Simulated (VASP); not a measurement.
```yaml
crystal:
  lattice:
    - [0.00000, 3.19200, 3.32611]
    - [3.30575, 0.00000, 3.32611]
    - [3.30575, 3.19200, 0.00000]
  atoms:
    - { symbol: Na, position: [0.00000, 0.00000, 0.00000] }
    - { symbol: I, position: [0.48608, 0.51392, 0.51392] }
```

The base run (VASP): PBE GGA, plane waves, VASP's PBE PAW potentials (set 64). Numerical set-up: 400 eV cut-off, 6×6×6 Γ-centred mesh, Gaussian smearing of 0.050 eV, potentials Na_pv I.

One setting is varied; ΔE counts from the most expensive setting. The base run took about 10 core-seconds. Times come from single runs on busy shared machines, so they are rough: good to a factor of about 2.

Pressures at a finite cut-off, here 400 eV, hold a Pulay part, which wasn't tested here.

```tsv
setting	cost over the base run	electronic steps	ΔE (meV/atom)	pressure (GPa)
KPOINTS 2×2×2 Γ-centred mesh	about 1/4	12	193.3	1.91
KPOINTS 3×3×3 Γ-centred mesh	about 1/3	11	19.3	0.17
KPOINTS 4×4×4 Γ-centred mesh	about 1/2	11	2.5	-0.07
base run	reference	11	0.1	-0.11
KPOINTS 7×7×7 Γ-centred mesh	within a factor of 2	11	0.0	-0.12
KPOINTS 10×10×10 Γ-centred mesh	about 3 times	11	0.0	-0.12
KPOINTS 11×11×11 Γ-centred mesh	(withheld)	11	0.0	-0.12
KPOINTS 12×12×12 Γ-centred mesh	about 5 times	11	0.0	-0.12
```

Task: Complete the blanks.

Result: 
- KPOINTS 11×11×11 Γ-centred mesh, cost over the base run: about 4 times

Left out are runs that failed, have no time on record or changed the cell.

The compound is NaI in the rock salt structure. The cell was not relaxed at this level, it is distorted from the ideal structure.
